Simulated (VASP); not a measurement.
# Hf3WSe2 (an interface model) in VASP: notebook

The runs below take Hf3WSe2 (an interface model) through single point, relaxation of the atoms, with PBEsol+D3(BJ).

Everything below comes from runs of VASP 6.6.1. Logs are shortened: lines on timing, memory, paths and dates and some standing lists are left out, and cuts for length are marked.

## Step 1: Starting point

The cell holds a interface, 6 atoms: a = 3.240 Å, b = 3.240 Å, c = 25.190 Å, α = 90.00°, β = 90.00°, γ = 120.00°.

The cell was built by a generator and needn't be a form met in nature.

## Step 2: Single point, PBEsol+D3(BJ)

INCAR

```
  PREC = Accurate
  ENCUT = 520
  EDIFF = 1E-6
  ISMEAR = 1
  SIGMA = 0.1
  LREAL = False
  LASPH = True
  NELM = 100
  ALGO = Fast
  ISIF = 2
  LWAVE = False
  LCHARG = True
  LDIPOL = True
  IDIPOL = 3
  DIPOL = 0.5 0.5 0.492
  GGA = PS
  IVDW = 12
  LELF = True
  LVHAR = True
  LVACPOTAV = True
  NBANDS = 37
```

KPOINTS

```
Automatic mesh
0
Gamma
  12 12 1
```

POSCAR

```
Hf3WSe2
1.0
    3.2404362820      0.0000000000      0.0000000000
   -1.6202181410      2.8063001396      0.0000000000
    0.0000000000      0.0000000000     25.1902564860
Hf Se W
3 2 1
Direct
    0.6666666667      0.3333333333      0.2778852214
    0.3333333333      0.6666666667      0.3691670514
    0.6666666667      0.3333333333      0.4655499214
    0.3333333333      0.6666666667      0.5443347420
    0.3333333333      0.6666666667      0.6809666143
    0.6666666667      0.3333333333      0.6143643522
```

Potentials or basis: VASP PAW PBE potentials, release 64 (Hf_pv, Se, W_sv).

Command:

```console
cat potpaw_PBE.64/Hf_pv/POTCAR potpaw_PBE.64/Se/POTCAR potpaw_PBE.64/W_sv/POTCAR > POTCAR
mpirun -np 1 vasp_std > vasp.out
```

OUTCAR:

```text
PREC = Accurate
   ENCUT = 520
   EDIFF = 1E-6
   ISMEAR = 1
   LREAL = False
   LASPH = True
   NELM = 100
   ISIF = 2
   GGA = PS
   IVDW = 12
 IVDW          = 12

 ion  position               nearest neighbor table
   1  0.667  0.333  0.278-   2 2.96   2 2.96   2 2.96
   2  0.333  0.667  0.369-   1 2.96   1 2.96   1 2.96   3 3.07   3 3.07   3 3.07
   3  0.667  0.333  0.466-   4 2.73   4 2.73   4 2.73   2 3.07   2 3.07   2 3.07
   4  0.333  0.667  0.544-   6 2.57   6 2.57   6 2.57   3 2.73   3 2.73   3 2.73
   5  0.333  0.667  0.681-   6 2.51   6 2.51   6 2.51
   6  0.667  0.333  0.614-   5 2.51   5 2.51   5 2.51   4 2.57   4 2.57   4 2.57

  LATTYP: Found a hexagonal cell.
 ALAT       =     3.2404362820
 C/A-ratio  =     7.7737237501

  Lattice vectors:

 A1 = (   3.2404362820,   0.0000000000,   0.0000000000)
 A2 = (  -1.6202181410,   2.8063001396,   0.0000000000)
 A3 = (   0.0000000000,   0.0000000000,  25.1902564860)

Analysis of symmetry for initial positions (statically):
=====================================================================
 Subroutine PRICEL returns:
 Original cell was already a primitive cell.

 Routine SETGRP: Setting up the symmetry group for a
 hexagonal supercell.

 Subroutine GETGRP returns: Found  6 space group operations
 (whereof  6 operations were pure point group operations)
 out of a pool of 24 trial point group operations.

The static configuration has the point symmetry C_3v.

Analysis of symmetry for dynamics (positions and initial velocities):
=====================================================================
 Subroutine PRICEL returns:
 Original cell was already a primitive cell.

 Routine SETGRP: Setting up the symmetry group for a
 hexagonal supercell.

 Subroutine GETGRP returns: Found  6 space group operations
 (whereof  6 operations were pure point group operations)
 out of a pool of 24 trial point group operations.

The dynamic configuration has the point symmetry C_3v.

 Subroutine INISYM returns: Found  6 space group operations
 (whereof  6 operations are pure point group operations),
 and found     1 'primitive' translations

----------------------------------------------------------------------------------------

                                     Primitive cell

  volume of cell :     229.0710

  direct lattice vectors                    reciprocal lattice vectors
     3.240436282  0.000000000  0.000000000     0.308600421  0.178170536  0.000000000
    -1.620218141  2.806300140  0.000000000     0.000000000  0.356341072  0.000000000
     0.000000000  0.000000000 25.190256486     0.000000000  0.000000000  0.039697889

  length of vectors
     3.240436282  3.240436282 25.190256486     0.356341072  0.356341072  0.039697889

  position of ions in fractional coordinates (direct lattice)
     0.666666667  0.333333333  0.277885221
     0.333333333  0.666666667  0.369167051
     0.666666667  0.333333333  0.465549921
     0.333333333  0.666666667  0.544334742
     0.333333333  0.666666667  0.680966614
     0.666666667  0.333333333  0.614364352

  ion indices of the primitive-cell ions
   primitive index   ion index
                 1           1
                 2           2
                 3           3
                 4           4
                 5           5
                 6           6

----------------------------------------------------------------------------------------

 KPOINTS: Automatic mesh

Automatic generation of k-mesh.
 Grid dimensions read from file:
 generate k-points for:   12   12    1

 Generating k-lattice:

  Cartesian coordinates                     Fractional coordinates (reciprocal lattice)
     0.025716702  0.014847545  0.000000000     0.083333333  0.000000000  0.000000000
     0.000000000  0.029695089  0.000000000     0.000000000  0.083333333  0.000000000
     0.000000000  0.000000000  0.039697889     0.000000000  0.000000000  1.000000000

  Length of vectors
     0.029695089  0.029695089  0.039697889

  Shift w.r.t. Gamma in fractional coordinates (k-lattice)
[... 47 lines left out ...]
  ---------------------------------------------------
  ext. energy  EPLUGINS =         0.00000000
  ---------------------------------------------------
  free energy    TOTEN  =       -53.37921521 eV

  energy without entropy =      -53.37424472  energy(sigma->0) =      -53.37755838

 E-fermi :   1.4902     XC(G=0):  -6.6229

 val. band max:        1.4822237077   @ k =   0.3333   0.2500   0.0000
 cond. band min:       1.5007185430   @ k =   0.0000   0.0000   0.0000
 fundamental gap:      0.0184948353
 Fermi energy:         1.4902298271

 k-point     1 :       0.0000    0.0000    0.0000
  band No.  band energies     occupation
      1     -73.6632      2.00000
      2     -38.0001      2.00000
      3     -37.7576      2.00000
      4     -37.7576      2.00000
      5     -29.5537      2.00000
      6     -29.3756      2.00000
[... 29 lines left out ...]
     36       3.4107     -0.00000
     37       3.4815     -0.00000

 k-point     2 :       0.0833   -0.0000    0.0000
  band No.  band energies     occupation
      1     -73.6623      2.00000
      2     -37.9966      2.00000
      3     -37.7762      2.00000
      4     -37.7619      2.00000
      5     -29.5408      2.00000
      6     -29.3749      2.00000
[... 29 lines left out ...]
     36       3.2817     -0.00000
     37       3.6559      0.00000

 k-point     3 :       0.1667   -0.0000    0.0000
  band No.  band energies     occupation
      1     -73.6599      2.00000
      2     -37.9870      2.00000
      3     -37.8269      2.00000
      4     -37.7738      2.00000
      5     -29.5053      2.00000
      6     -29.3747      2.00000
[... 29 lines left out ...]
     36       3.5241      0.00000
     37       3.9171      0.00000
[... 561 lines left out ...]
 k-point    18 :       0.3333    0.2500    0.0000
  band No.  band energies     occupation
      1     -73.6491      2.00000
      2     -37.9829      2.00000
      3     -37.9424      2.00000
      4     -37.9016      2.00000
      5     -29.4032      2.00000
      6     -29.3929      2.00000
[... 29 lines left out ...]
     36       4.5891      0.00000
     37       4.8197      0.00000

 k-point    19 :       0.3333    0.3333    0.0000
  band No.  band energies     occupation
      1     -73.6487      2.00000
      2     -37.9606      2.00000
      3     -37.9407      2.00000
      4     -37.9353      2.00000
      5     -29.3876      2.00000
      6     -29.3664      2.00000
[... 29 lines left out ...]
     36       4.7261      0.00000
     37       5.5022      0.00000

------------------------ aborting loop because EDIFF is reached ----------------------------------------

 Edisp (eV)   -2.51334

 E8    (eV) :    -1.8290

  FORCE on cell =-STRESS in cart. coord.  units (eV):
  Direction    XX          YY          ZZ          XY          YZ          ZX
  --------------------------------------------------------------------------------------
  -------------------------------------------------------------------------------------
  Total      -3.41761    -3.41761    -0.01008    -0.00000     0.00000     0.00000
  in kB     -23.90361   -23.90361    -0.07053    -0.00000     0.00000     0.00000
  external pressure =      -15.96 kB  Pullay stress =        0.00 kB

 VOLUME and BASIS-vectors are now :
 -----------------------------------------------------------------------------
  energy-cutoff  :      520.00
  volume of cell :      229.07
      direct lattice vectors                 reciprocal lattice vectors
     3.240436282  0.000000000  0.000000000     0.308600421  0.178170536  0.000000000
    -1.620218141  2.806300140  0.000000000     0.000000000  0.356341072  0.000000000
     0.000000000  0.000000000 25.190256486     0.000000000  0.000000000  0.039697889

 POSITION                                       TOTAL-FORCE (eV/Angst)
 -----------------------------------------------------------------------------------
      1.62022      0.93543      7.00000        -0.000000     -0.000000      0.038770
     -0.00000      1.87087      9.29941         0.000000     -0.000000     -0.026014
      1.62022      0.93543     11.72732        -0.000000     -0.000000      0.004327
     -0.00000      1.87087     13.71193         0.000000     -0.000000     -0.077886
     -0.00000      1.87087     17.15372        -0.000000      0.000000      0.053031
      1.62022      0.93543     15.47600         0.000000     -0.000000      0.007772
 -----------------------------------------------------------------------------------
    total drift:                               -0.000000      0.000000     -0.000057

  FREE ENERGIE OF THE ION-ELECTRON SYSTEM (eV)
  ---------------------------------------------------
  free  energy   TOTEN  =       -55.8925585035 eV

  energy  without entropy=      -55.8875880200  energy(sigma->0) =      -55.89090168

 vacuum level on the upper side and lower side of the slab         5.376         5.980
```

Wall time 6.2 min (1 thread of Intel Xeon 6975P-C (Granite Rapids), shared host); peak memory 0.47 GiB.

What came out:

| Item | Value |
| --- | --- |
| Free energy | -55.8926 eV |
| Largest force | 0.078 eV/Å |
| Band gap on the k mesh | none (metal or under the smearing width) |
| Dispersion energy per atom | -0.419 eV |
| Work function of the upper face | 3.89 eV |
| Work function of the lower face | 4.49 eV |

Forces on the atoms (eV/Å):
```
Hf   0.000  0.000  0.039
Hf   0.000  0.000 -0.026
Hf   0.000  0.000  0.004
Se   0.000  0.000 -0.078
Se   0.000  0.000  0.053
W    0.000  0.000  0.008
```

Caveat: the PAW data sets were made with another functional, which shifts forces and pressure a little. Spin-orbit coupling is left out, which matters for the levels of Hf, W.

## Step 3: Relaxation of the atoms, PBEsol+D3(BJ)

INCAR

```
SYSTEM = Hf3WSe2
ALGO = Fast ; DIPOL = 0.5 0.5 0.493
EDIFF = 1E-6 ; EDIFFG = -0.02
ENCUT = 520 ; GGA = PS
IBRION = 2 ; IDIPOL = 3
ISIF = 2 ; ISMEAR = 1
IVDW = 12 ; LASPH = .True.
LCHARG = .False. ; LDIPOL = .True.
LREAL = .False. ; LWAVE = .False.
NELM = 100 ; NSW = 80
PREC = Accurate ; SIGMA = 0.1
```

KPOINTS

```
k-points
0
Gamma
  12 12 1
  0 0 0
```

POSCAR

```
Hf3WSe2
1.0
    3.2404362820      0.0000000000      0.0000000000
   -1.6202181410      2.8063001396      0.0000000000
    0.0000000000      0.0000000000     25.1902564860
Hf Se W
3 2 1
Selective dynamics
Direct
    0.6666666667      0.3333333333      0.2778852214  F F F
    0.3333333333      0.6666666667      0.3694400242  T T T
    0.6666666667      0.3333333333      0.4654037311  T T T
    0.3333333333      0.6666666667      0.5452670826  T T T
    0.3333333333      0.6666666667      0.6818707922  T T T
    0.6666666667      0.3333333333      0.6152471801  T T T
```

Potentials or basis: VASP PAW PBE potentials, release 64 (Hf_pv, Se, W_sv).

Command:

```console
cat potpaw_PBE.64/Hf_pv/POTCAR potpaw_PBE.64/Se/POTCAR potpaw_PBE.64/W_sv/POTCAR > POTCAR
mpirun -np 1 vasp_std > vasp.out
```

Run time: 10 min. Hardware: 1 thread of Intel Xeon 6975P-C (Granite Rapids), shared host; peak memory 0.47 GiB.

The run converged. Its results:

| Item | Value |
| --- | --- |
| Free energy | -55.8927 eV |
| Energy gained by relaxing | 0.4 meV/atom |
| Ionic steps | 9 |
| Band gap on the k mesh | none (metal or under the smearing width) |
| Dispersion energy per atom | -0.419 eV |

Step by step:
```
step  energy change (eV)  largest force (eV/Å)  pressure (GPa)
   1              0.0000                0.1429           -1.73
   2             -0.0015                0.0585           -1.80
   3             -0.0017                0.0604           -1.83
   4             -0.0018                0.0472           -1.80
   5             -0.0018                0.0468           -1.79
   6             -0.0019                0.0460           -1.78
   7             -0.0020                0.0439           -1.75
   8             -0.0020                0.0453           -1.74
   9             -0.0022                0.0503           -1.70
```

Final structure:
```yaml
crystal:
  lattice:
    - [3.24044, 0.00000, 0.00000]
    - [-1.62022, 2.80630, 0.00000]
    - [0.00000, 0.00000, 25.19026]
  atoms:
    - { symbol: Hf, position: [0.66667, 0.33333, 0.27789] }
    - { symbol: Hf, position: [0.33333, 0.66667, 0.36921] }
    - { symbol: Hf, position: [0.66667, 0.33333, 0.46580] }
    - { symbol: Se, position: [0.33333, 0.66667, 0.54443] }
    - { symbol: Se, position: [0.33333, 0.66667, 0.68142] }
    - { symbol: W, position: [0.66667, 0.33333, 0.61473] }
```

Levels at points of the mesh, in eV from the Fermi level:
| k point | band 26 | band 27 | band 28 | band 29 | band 30 | band 31 |
| --- | --- | --- | --- | --- | --- | --- |
| (0.00, 0.00, 0.00) | 0.00 | 0.00 | 0.02 | 0.80 | 0.95 | 0.95 |
| (0.50, 0.00, 0.00) | -1.40 | -1.04 | 0.39 | 0.89 | 1.05 | 1.25 |

Caveat: the PAW data sets were made with another functional, which shifts forces and pressure a little. Spin-orbit coupling is left out, which matters for the levels of Hf, W.

## Step 4: Single point, PBEsol+D3(BJ)

INCAR

```
SYSTEM = Hf3WSe2
PREC = Accurate
ENCUT = 520
EDIFF = 1E-7
ISMEAR = 1
SIGMA = 0.1
LREAL = .False.
LASPH = .True.
NELM = 100
ALGO = Normal
ISIF = 2
LWAVE = .False.
LCHARG = .False.
LDIPOL = .True.
IDIPOL = 3
DIPOL = 0.5 0.5 0.493
GGA = PS
IVDW = 12
NBANDS = 37
```

KPOINTS

```
regular mesh
0
Gamma
  8 8 1
  0 0 0
```

POSCAR

```
Hf3WSe2
1.0
    3.2404362820      0.0000000000      0.0000000000
   -1.6202181410      2.8063001396      0.0000000000
    0.0000000000      0.0000000000     25.1902564860
Hf Se W
3 2 1
Direct
    0.6666666667      0.3333333333      0.2778852214
    0.3333333333      0.6666666667      0.3694400242
    0.6666666667      0.3333333333      0.4654037311
    0.3333333333      0.6666666667      0.5452670826
    0.3333333333      0.6666666667      0.6818707922
    0.6666666667      0.3333333333      0.6152471801
```

Command:

```console
cat potpaw_PBE.64/Hf_pv/POTCAR potpaw_PBE.64/Se/POTCAR potpaw_PBE.64/W_sv/POTCAR > POTCAR
mpirun -np 1 vasp_std > vasp.out
```

It took 4.2 min on 1 thread of Intel Xeon 6975P-C (Granite Rapids), shared host; peak memory 0.36 GiB.

Results (log left out):

```
Free energy                : -55.9054 eV
Largest force              : 0.091 eV/Å
Band gap on the k mesh     : none (metal or under the smearing width)
Dispersion energy per atom : -0.418 eV
```

Forces on the atoms (eV/Å):
```
Hf   0.000  0.000  0.047
Hf   0.000  0.000 -0.031
Hf   0.000  0.000  0.014
Se   0.000  0.000 -0.091
Se   0.000  0.000  0.037
W    0.000  0.000  0.025
```

Levels at points of the mesh, in eV from the Fermi level:
```tsv
k point	band 26	band 27	band 28	band 29	band 30	band 31
(0.00, 0.00, 0.00)	-0.01	0.06	0.06	0.82	0.91	0.91
(0.50, 0.00, 0.00)	-1.42	-1.07	0.36	0.87	1.02	1.26
```

Caveat: the PAW data sets were made with another functional, which shifts forces and pressure a little. The run has no spin-orbit coupling, so splittings on Hf, W are missing.

## Step 5: Relaxation of the atoms, PBEsol+D3(BJ)

INCAR

```
ALGO = Fast
DIPOL = 0.5 0.5 0.516
EDIFF = 1E-7
EDIFFG = -0.08
ENCUT = 520
GGA = PS
IBRION = 2
IDIPOL = 3
ISIF = 2
ISMEAR = 1
IVDW = 12
LASPH = T
LCHARG = F
LDIPOL = T
LREAL = F
LWAVE = F
NELM = 100
NSW = 80
PREC = Accurate
SIGMA = 0.1
```

KPOINTS

```
k-points
0
Gamma
  8 8 1
```

POSCAR

```
Hf3WSe2
1.0
    3.2404363005      0.0000000000      0.0000000000
   -1.6202181502      2.8063001236      0.0000000000
    0.0000000000      0.0000000000     25.1902564860
Hf Se W
3 2 1
Selective dynamics
Direct
    0.6666670000      0.3333330000      0.2778852214  F F F
    0.3333330000      0.6666670000      0.3757456082  T T T
    0.6666670000      0.3333330000      0.4736059949  T T T
    0.3333340000      0.6666660000      0.5887298724  T T T
    0.3333340000      0.6666660000      0.7221147786  T T T
    0.6666670000      0.3333330000      0.6554223255  T T T
```

Command:

```console
cat potpaw_PBE.64/Hf_pv/POTCAR potpaw_PBE.64/Se/POTCAR potpaw_PBE.64/W_sv/POTCAR > POTCAR
mpirun -np 1 vasp_std > vasp.out
```

Wall time 38 min (1 thread of Intel Xeon 6975P-C (Granite Rapids), shared host); peak memory 0.46 GiB.

The run converged. Its results:

| Quantity | Value |
| --- | --- |
| Free energy | -55.9055 eV |
| Energy gained by relaxing | 120.0 meV/atom |
| Ionic steps | 36 |
| Band gap on the k mesh | none (metal or under the smearing width) |
| Dispersion energy per atom | -0.418 eV |

The path:
```tsv
step	energy change (eV)	largest force (eV/Å)	pressure (GPa)
1	0.0000	0.9690	-3.83
2	-0.0307	0.8076	-4.45
3	-0.0334	0.7995	-4.70
4	-0.0496	0.7758	-5.13
5	-0.0503	0.7679	-5.25
6	-0.0676	0.7453	-5.27
7	-0.1187	0.6885	-5.32
8	-0.2171	0.6660	-5.25
9	-0.3225	1.4433	-4.41
10	-0.3416	1.4266	-4.28
11	-0.3871	1.3744	-3.85
12	-0.4029	1.2835	-2.69
13	-0.4620	1.0727	-2.69
14	-0.5773	0.9613	-2.52
15	-0.5288	1.0854	-1.47
16	-0.6026	0.9164	-2.28
17	-0.6387	0.7055	-2.22
18	-0.6566	0.6933	-2.04
19	-0.6784	0.5703	-2.23
20	-0.6871	0.4976	-2.38
21	-0.6942	0.4575	-2.49
22	-0.7010	0.3570	-2.70
23	-0.7040	0.3067	-2.60
24	-0.7042	0.2899	-2.56
25	-0.7061	0.2497	-2.51
26	-0.7074	0.1814	-2.42
27	-0.7092	0.1695	-2.42
28	-0.7126	0.1557	-2.41
29	-0.7105	0.3549	-2.37
30	-0.7132	0.2192	-2.40
31	-0.7143	0.1708	-2.34
32	-0.7158	0.1422	-2.21
33	-0.7144	0.4248	-1.94
34	-0.7160	0.2142	-2.14
35	-0.7175	0.1740	-2.07
36	-0.7199	0.0710	-1.89
```

Final structure:
```yaml
crystal:
  lattice:
    - [3.24044, 0.00000, 0.00000]
    - [-1.62022, 2.80630, 0.00000]
    - [0.00000, 0.00000, 25.19026]
  atoms:
    - { symbol: Hf, position: [0.66667, 0.33333, 0.27789] }
    - { symbol: Hf, position: [0.33333, 0.66667, 0.36916] }
    - { symbol: Hf, position: [0.66667, 0.33333, 0.46517] }
    - { symbol: Se, position: [0.33333, 0.66667, 0.54505] }
    - { symbol: Se, position: [0.33333, 0.66667, 0.68217] }
    - { symbol: W, position: [0.66667, 0.33333, 0.61553] }
```

Levels at points of the mesh, in eV from the Fermi level:
| k point | band 26 | band 27 | band 28 | band 29 | band 30 | band 31 |
| --- | --- | --- | --- | --- | --- | --- |
| (0.00, 0.00, 0.00) | -0.01 | 0.06 | 0.06 | 0.82 | 0.90 | 0.90 |
| (0.50, 0.00, 0.00) | -1.41 | -1.07 | 0.36 | 0.87 | 1.01 | 1.26 |

Caveat: the PAW data sets were made with another functional, which shifts forces and pressure a little; the relaxation stopped at a loose force limit of 0.08 eV/Å, so its end isn't a converged minimum. The run has no spin-orbit coupling, so splittings on Hf, W are missing.

## Step 6: Summary

| task | cell | k mesh | atoms held fixed (from 0) | gap on the mesh (eV) | largest force (eV/Å) |
| --- | --- | --- | --- | --- | --- |
| single point | as given | 12 × 12 × 1 | - | none | 0.08 |
| relaxation of the atoms | atoms relaxed | 12 × 12 × 1 | [0] | none | - |
| single point | as given | 8 × 8 × 1 | - | none | 0.09 |
| relaxation of the atoms | atoms relaxed | 8 × 8 × 1 | [0] | none | - |

Alike in all rows: level PBEsol+D3(BJ); potentials or basis VASP PAW PBE potentials, release 64 (Hf_pv, Se, W_sv); no spin polarisation; cutoff (eV) 520; smearing methfessel-paxton 0.1 eV.

Caveats: the PAW data sets were made with another functional, which shifts forces and pressure a little; the relaxation stopped at a loose force limit of 0.08 eV/Å, so its end isn't a converged minimum (some runs).

Total energies depend on the potentials used, so only differences within one code and one set of settings carry meaning.
